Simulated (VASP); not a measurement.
```yaml
crystal:
  lattice:
    - [0.00000, 2.29540, 2.29540]
    - [2.29540, 0.00000, 2.29540]
    - [2.29540, 2.29540, 0.00000]
  atoms:
    - { symbol: Li, position: [0.25000, 0.25000, 0.25000] }
    - { symbol: Li, position: [0.75000, 0.75000, 0.75000] }
    - { symbol: O, position: [0.00000, 0.00000, 0.00000] }
```

All values below come from PBEsol GGA, VASP's PBE PAW potentials (set 64) (plane waves; VASP). Settings: 600 eV cut-off, 12×12×12 Γ-centred mesh, Gaussian smearing of 0.050 eV, potentials Li_sv O.

Each row applies one change to this cell, which was relaxed at other settings and keeps the small stress of the first row; at a fixed cut-off the stress holds a Pulay part, so it need not integrate to ΔE exactly. Stress is in GPa, positive when the cell is compressed; gaps are those on the k-mesh, and 0.00 means metallic.

```tsv
change	ΔE (meV/atom)	σxx	σyy	σzz	largest shear component, with its sign (GPa)	largest force (eV/Å)	gap (eV)
none	0.0	-0.56	-0.56	-0.56	0.00	0.000	4.85
uniaxial strain of +0.5 % along z	0.1	-0.66	-0.66	-1.60	0.00	0.000	4.83
uniaxial strain of -0.5 % along z	0.1	-0.46	-0.46	0.48	0.00	0.000	4.84
uniaxial strain of +1.0 % along z	0.5	-0.75	-0.75	-2.61	0.00	0.000	4.81
uniaxial strain of -1.0 % along z	0.6	-0.34	-0.34	1.54	0.00	0.000	4.83
uniaxial strain of +1.5 % along z	1.1	-0.84	-0.84	-3.62	0.00	0.000	4.79
uniaxial strain of -1.5 % along z	1.2	-0.22	-0.22	2.62	0.00	0.000	4.82
uniaxial strain of +2.0 % along z	2.0	-0.92	-0.92	-4.61	0.00	0.000	4.78
uniaxial strain of -2.0 % along z	___	___	___	___	___	___	___
uniaxial strain of +2.5 % along z	3.1	-0.99	-0.99	-5.59	0.00	0.000	4.76
uniaxial strain of -2.5 % along z	___	___	___	___	___	___	___
uniaxial strain of +3.0 % along z	4.5	-1.05	-1.05	-6.55	0.00	0.000	4.74
uniaxial strain of -3.0 % along z	5.0	0.20	0.20	5.93	0.00	0.000	4.78
```

**Question.** Complete the blanks.

**Answer.** 
- uniaxial strain of -2.0 % along z, ΔE (meV/atom): 2.2
- uniaxial strain of -2.0 % along z, σxx: -0.09
- uniaxial strain of -2.0 % along z, σyy: -0.09
- uniaxial strain of -2.0 % along z, σzz: 3.71
- uniaxial strain of -2.0 % along z, largest shear component, with its sign (GPa): 0.00
- uniaxial strain of -2.0 % along z, largest force (eV/Å): 0.000
- uniaxial strain of -2.0 % along z, gap (eV): 4.81
- uniaxial strain of -2.5 % along z, ΔE (meV/atom): 3.4
- uniaxial strain of -2.5 % along z, σxx: 0.05
- uniaxial strain of -2.5 % along z, σyy: 0.05
- uniaxial strain of -2.5 % along z, σzz: 4.81
- uniaxial strain of -2.5 % along z, largest shear component, with its sign (GPa): 0.00
- uniaxial strain of -2.5 % along z, largest force (eV/Å): 0.000
- uniaxial strain of -2.5 % along z, gap (eV): 4.79

Failed runs are left out, and for metals the shear rows, which the mesh's noise covers.

The compound is Li2O in the antifluorite structure.
